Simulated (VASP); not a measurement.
These are PBE GGA, VASP's PBE PAW potentials (set 64) (plane waves; VASP) values and carry that method's errors.

A VASP calculation is set up with these files.

### KPOINTS
```
Automatic mesh
0
Gamma
14 14 14
0 0 0
```

**POSCAR**
```
Pb
1
   -0.0000000000     2.1951386923     2.1951386923
    2.1951386923     0.0000000000     2.1951386923
    2.1951386923     2.1951386923     0.0000000000
Pb
1
Direct
  0.0000000000   0.0000000000   0.0000000000
```

INCAR:
```
NSW = 40   ! most ionic steps
IBRION = 2   ! conjugate gradients
NELM = 100   ! most electronic steps
LREAL = F
PREC = Accurate
LMAXMIX = 4   ! l cut-off of mixed one-centre charges
PSTRESS = 450   ! kbar
ALGO = Normal   ! blocked Davidson
EDIFF = 1E-6   ! SCF stop (eV)
ENCUT = 500
SYSTEM = Pb
ISIF = 3   ! ions, shape and volume
ISMEAR = 1   ! Methfessel-Paxton
LASPH = T   ! aspherical one-centre terms
GGA = PE
LCHARG = F
EDIFFG = -0.02   ! ionic stop
LWAVE = F
SIGMA = 0.1   ! width (eV)
```

POTCAR, in this order: Pb_d (PBE.64 set). Program: vasp_std.

The resulting files:

### OUTCAR
```
 ion  position               nearest neighbor table
   1  0.000  0.000  0.000-
  LATTYP: Found a face centered cubic cell.
 ALAT       =     4.3902773846
 Subroutine PRICEL returns:
 Original cell was already a primitive cell.
 Subroutine GETGRP returns: Found 48 space group operations
The static configuration has the point symmetry O_h .
The dynamic configuration has the point symmetry O_h .
 Subroutine INISYM returns: Found 48 space group operations
 Subroutine IBZKPT returns following result:
 Found    104 irreducible k-points:

 Following reciprocal coordinates:
            Coordinates               Weight
  0.000000  0.000000  0.000000      1.000000
  0.071429  0.000000  0.000000      8.000000
  0.142857  0.000000  0.000000      8.000000
  0.214286  0.000000  0.000000      8.000000
  0.285714  0.000000  0.000000      8.000000
  0.357143  0.000000  0.000000      8.000000
  0.428571  0.000000  0.000000      8.000000
  0.500000  0.000000  0.000000      4.000000
  0.071429  0.071429  0.000000      6.000000
  0.142857  0.071429  0.000000     24.000000
...
```

**OSZICAR**
```
       N       E                     dE             d eps       ncg     rms          rms(c)
DAV:   1     0.100471131539E+03    0.10047E+03   -0.73999E+03  2323   0.163E+03
DAV:   2     0.127218009710E+01   -0.99199E+02   -0.96944E+02  2339   0.335E+02
DAV:   3    -0.250968290627E+01   -0.37819E+01   -0.37243E+01  2702   0.781E+01
DAV:   4    -0.258228639117E+01   -0.72603E-01   -0.72572E-01  2699   0.107E+01
DAV:   5    -0.258514272082E+01   -0.28563E-02   -0.28561E-02  2900   0.200E+00    0.111E+00
DAV:   6    -0.255644932542E+01    0.28693E-01   -0.24530E-02  2758   0.372E+00    0.544E-01
DAV:   7    -0.254543636257E+01    0.11013E-01   -0.12697E-02  3457   0.247E+00    0.101E-01
DAV:   8    -0.254466630758E+01    0.77005E-03   -0.65843E-04  2819   0.525E-01    0.103E-02
DAV:   9    -0.254465497569E+01    0.11332E-04   -0.15714E-05  2908   0.868E-02    0.695E-03
DAV:  10    -0.254465002131E+01    0.49544E-05   -0.95281E-07  1539   0.196E-02    0.346E-04
DAV:  11    -0.254465006567E+01   -0.44353E-07   -0.21769E-07  1402   0.915E-03
   1 F= 0.33971471E+01 E0= 0.33972115E+01  d E =0.339715E+01
```

### OUTCAR
```
------------------------ aborting loop because EDIFF is reached ----------------------------------------
  FORCE on cell =-STRESS in cart. coord.  units (eV):
  Direction    XX          YY          ZZ          XY          YZ          ZX
  --------------------------------------------------------------------------------------
  Total        5.9409370      5.9409370      5.9409370      0.0000000     -0.0000000     -0.0000000
  in kB      449.9348550    449.9348550    449.9348550      0.0000000     -0.0000000     -0.0000000
  external PRESSURE =      -0.0651450 kB  Pullay stress =     450.0000000 kB
  volume of cell :       21.16
      direct lattice vectors                 reciprocal lattice vectors
     0.000000000  2.195138692  2.195138692    -0.227776041  0.227776041  0.227776041
     2.195138692  0.000000000  2.195138692     0.227776041 -0.227776041  0.227776041
     2.195138692  2.195138692  0.000000000     0.227776041  0.227776041 -0.227776041
 POSITION                                       TOTAL-FORCE (eV/Angst)
 -----------------------------------------------------------------------------------
      0.00000      0.00000      0.00000         0.000000      0.000000      0.000000
 -----------------------------------------------------------------------------------
    total drift:                               -0.000000     -0.000000     -0.000000
  FREE ENERGIE OF THE ION-ELECTRON SYSTEM (eV)
  ---------------------------------------------------
  free  energy   TOTEN  =        -2.5446500657 eV

  energy  without entropy=       -2.5444568568  energy(sigma->0) =       -2.54458566
  enthalpy is  TOTEN    =         3.3971470908 eV   P V=        5.9417971564

 reached required accuracy - stopping structural energy minimisation
```
(Selected blocks of OUTCAR.)

The crystal is Pb held in the fcc structure, its phase at ambient pressure; at the pressure set here, real lead is hcp. It was relaxed first under an external pressure of 45 GPa.
